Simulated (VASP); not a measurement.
Input for VASP

POSCAR:
```
K2S
1
    0.0000000000     3.7791000000     3.7791000000
    3.7791000000     0.0000000000     3.7791000000
    3.7791000000     3.7791000000     0.0000000000
K S
2 1
Direct
  0.2500000000   0.2500000000   0.2500000000
  0.7500000000   0.7500000000   0.7500000000
  0.0000000000   0.0000000000   0.0000000000
```

**INCAR**
```
SYSTEM = K2S
PREC = Accurate
ENCUT = 400
EDIFF = 1E-6
NELM = 100
ALGO = Normal
LREAL = .FALSE.
LASPH = .TRUE.
ISMEAR = 1
SIGMA = 0.5
GGA = PE
LWAVE = .FALSE.
LCHARG = .FALSE.
ISIF = 2
```

**KPOINTS**
```
Automatic mesh
0
Gamma
4 4 4
0 0 0
```

POTCAR, in this order: K_sv S (PBE.64 set). Program: vasp_std.

Output of the run:

### standard output
```
 POSCAR found type information on POSCAR K S
 POSCAR found :  2 types and       3 ions
 Reading from existing POTCAR
 Reading from existing POTCAR
 LDA part: xc-table for (Slater+PW92), standard interpolation
 POSCAR, INCAR and KPOINTS ok, starting setup
 WAVECAR not read
 entering main loop
       N       E                     dE             d eps       ncg     rms          rms(c)
DAV:   1     0.134711611670E+03    0.13471E+03   -0.96977E+03   256   0.105E+03
DAV:   2     0.945252213261E+00   -0.13377E+03   -0.13127E+03   280   0.298E+02
DAV:   3    -0.105604328874E+02   -0.11506E+02   -0.11557E+02   472   0.715E+01
DAV:   4    -0.108006045483E+02   -0.24017E+00   -0.23967E+00   368   0.958E+00
DAV:   5    -0.108093759628E+02   -0.87714E-02   -0.87714E-02   416   0.123E+00    0.497E+00
DAV:   6    -0.941546167379E+01    0.13939E+01   -0.43615E+00   320   0.847E+00    0.433E+00
DAV:   7    -0.933573457134E+01    0.79727E-01   -0.10656E+00   312   0.367E+00    0.340E+00
DAV:   8    -0.935459150913E+01   -0.18857E-01   -0.24660E-01   272   0.206E+00    0.658E-01
DAV:   9    -0.934658276484E+01    0.80087E-02   -0.74035E-02   304   0.868E-01    0.562E-01
DAV:  10    -0.935212623366E+01   -0.55435E-02   -0.81013E-03   256   0.406E-01    0.820E-02
DAV:  11    -0.935232931527E+01   -0.20308E-03   -0.21172E-03   336   0.154E-01    0.511E-02
DAV:  12    -0.935264921447E+01   -0.31990E-03   -0.10503E-03   256   0.119E-01    0.478E-02
DAV:  13    -0.935264780101E+01    0.14135E-05   -0.49281E-05   352   0.245E-02    0.195E-02
DAV:  14    -0.935264554985E+01    0.22512E-05   -0.26785E-05   264   0.165E-02    0.620E-03
DAV:  15    -0.935264561415E+01   -0.64296E-07   -0.73662E-07   272   0.456E-03
   1 F= -.93526456E+01 E0= -.93812507E+01  d E =0.858153E-01
```

### OUTCAR
```
------------------------ aborting loop because EDIFF is reached ----------------------------------------
  FORCE on cell =-STRESS in cart. coord.  units (eV):
  Direction    XX          YY          ZZ          XY          YZ          ZX
  --------------------------------------------------------------------------------------
  Total       -0.4307595     -0.4307595     -0.4307595     -0.0000000      0.0000000      0.0000000
  in kB       -6.3936717     -6.3936717     -6.3936717     -0.0000000      0.0000000      0.0000000
  external PRESSURE =      -6.3936717 kB  Pullay stress =       0.0000000 kB
  volume of cell :      107.94
      direct lattice vectors                 reciprocal lattice vectors
     0.000000000  3.779100000  3.779100000    -0.132306634  0.132306634  0.132306634
     3.779100000  0.000000000  3.779100000     0.132306634 -0.132306634  0.132306634
     3.779100000  3.779100000  0.000000000     0.132306634  0.132306634 -0.132306634
  FREE ENERGIE OF THE ION-ELECTRON SYSTEM (eV)
  ---------------------------------------------------
  free  energy   TOTEN  =        -9.3526456141 eV

  energy  without entropy=       -9.4384609267  energy(sigma->0) =       -9.38125072
```
(Selected blocks of OUTCAR.)

**Question.** The run ends quietly. Is anything wrong with it?

**Answer.** The cause: Methfessel-Paxton smearing was used on a material with a gap. The run ends without an error. Against the sound run, the energy per atom (σ→0) rises by 0.011 eV/atom; the pressure decreases by 0.04 GPa; the band gap goes up by 0.01 eV. To mend it, set ISMEAR = 0, set SIGMA = 0.05.

The mended run (PBE GGA, plane waves, VASP's PBE PAW potentials (set 64)) converges, and its OSZICAR ends with
```
   1 F= -.94135694E+01 E0= -.94135694E+01  d E =-.414406E-13
```

The compound is K2S in the antifluorite structure. The cell was not relaxed at this level.
